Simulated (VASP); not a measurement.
These are rev-vdW-DF2, VASP's PBE PAW potentials (set 64) (plane waves; VASP) values and carry that method's errors.

Input for VASP

**POSCAR**
```
EuS
5.8244330
  0.0000000000   0.5000000218   0.5000000218
  0.5000000218   0.0000000000   0.5000000218
  0.5000000218   0.5000000218   0.0000000000
Eu S
1 1
Cart
  0.0000000000   0.0000000000   0.0000000000
  0.5000000218   0.5000000218   0.5000000218
```

File KPOINTS:
```
kpoints
0
G
 8 8 8
0 0 0
```

### INCAR
```
SYSTEM = EuS
PREC = Accurate; ENCUT = 520; LREAL = F
LASPH = T
EDIFF = 1E-7; NELM = 100; ALGO = Normal
LMAXMIX = 6
ISMEAR = 0; SIGMA = 0.05
GGA = MK; LUSE_VDW = T; AGGAC = 0.0
PARAM1 = 0.1234568; PARAM2 = 0.7114; ZAB_VDW = -1.8867
ISIF = 2
LWAVE = F; LCHARG = F
```

POTCAR, in this order: Eu_2 S (PBE.64 set). Program: vasp_std.

Output of the run:

**OUTCAR**
```
 ion  position               nearest neighbor table
   1  0.000  0.000  0.000-   2 2.91   2 2.91   2 2.91   2 2.91   2 2.91   2 2.91
   2  0.500  0.500  0.500-   1 2.91   1 2.91   1 2.91   1 2.91   1 2.91   1 2.91
  LATTYP: Found a face centered cubic cell.
 ALAT       =     5.8244332536
 Subroutine PRICEL returns:
 Original cell was already a primitive cell.
 Subroutine GETGRP returns: Found 48 space group operations
The static configuration has the point symmetry O_h .
The dynamic configuration has the point symmetry O_h .
 Subroutine INISYM returns: Found 48 space group operations
 Subroutine IBZKPT returns following result:
 Found     29 irreducible k-points:

 Following reciprocal coordinates:
            Coordinates               Weight
  0.000000  0.000000  0.000000      1.000000
  0.125000  0.000000  0.000000      8.000000
  0.250000  0.000000  0.000000      8.000000
  0.375000  0.000000  0.000000      8.000000
  0.500000  0.000000  0.000000      4.000000
  0.125000  0.125000  0.000000      6.000000
  0.250000  0.125000  0.000000     24.000000
  0.375000  0.125000  0.000000     24.000000
  0.500000  0.125000  0.000000     24.000000
...
```

OSZICAR:
```
       N       E                     dE             d eps       ncg     rms          rms(c)
DAV:   1     0.747714914289E+02    0.74771E+02   -0.59330E+03   654   0.112E+03
DAV:   2    -0.657793636040E+00   -0.75429E+02   -0.71229E+02   944   0.299E+02
DAV:   3    -0.750799705892E+01   -0.68502E+01   -0.66631E+01  1061   0.679E+01
DAV:   4    -0.763830751698E+01   -0.13031E+00   -0.13009E+00  1022   0.777E+00
DAV:   5    -0.763972094299E+01   -0.14134E-02   -0.14125E-02  1037   0.791E-01    0.144E+01
DAV:   6    -0.733660483361E+01    0.30312E+00   -0.93386E-01  1025   0.571E+00    0.101E+01
DAV:   7    -0.734557593434E+01   -0.89711E-02   -0.17044E-01  1108   0.276E+00    0.324E+00
DAV:   8    -0.734545788415E+01    0.11805E-03   -0.24713E-02  1006   0.107E+00    0.122E-01
DAV:   9    -0.734563035616E+01   -0.17247E-03   -0.74119E-04   846   0.232E-01    0.101E-01
DAV:  10    -0.734579955051E+01   -0.16919E-03   -0.28134E-04   970   0.123E-01    0.671E-02
DAV:  11    -0.734579107480E+01    0.84757E-05   -0.86031E-05  1033   0.582E-02    0.210E-02
DAV:  12    -0.734579163118E+01   -0.55638E-06   -0.25094E-06   839   0.144E-02    0.991E-03
DAV:  13    -0.734579164173E+01   -0.10557E-07   -0.39403E-07  1068   0.476E-03
   1 F= -.73457916E+01 E0= -.73457916E+01  d E =-.130658E-11
```

**OUTCAR**
```
------------------------ aborting loop because EDIFF is reached ----------------------------------------
  FORCE on cell =-STRESS in cart. coord.  units (eV):
  Direction    XX          YY          ZZ          XY          YZ          ZX
  --------------------------------------------------------------------------------------
  Total       -0.0011690     -0.0011690     -0.0011690      0.0000000      0.0000000      0.0000000
  in kB       -0.0379153     -0.0379153     -0.0379153      0.0000000      0.0000000      0.0000000
  external PRESSURE =      -0.0379153 kB  Pullay stress =       0.0000000 kB
  volume of cell :       49.40
      direct lattice vectors                 reciprocal lattice vectors
     0.000000000  2.912216627  2.912216627    -0.171690524  0.171690524  0.171690524
     2.912216627  0.000000000  2.912216627     0.171690524 -0.171690524  0.171690524
     2.912216627  2.912216627  0.000000000     0.171690524  0.171690524 -0.171690524
  FREE ENERGIE OF THE ION-ELECTRON SYSTEM (eV)
  ---------------------------------------------------
  free  energy   TOTEN  =        -7.3457916417 eV

  energy  without entropy=       -7.3457916417  energy(sigma->0) =       -7.34579164
```
(Selected blocks of OUTCAR.)

The 4f electrons are frozen in the core of the lanthanide potential, so 4f levels, which can set the real gap, and their magnetism are missing.

The compound is EuS in the rock salt structure. It was relaxed first, which changed the volume by -7 %.
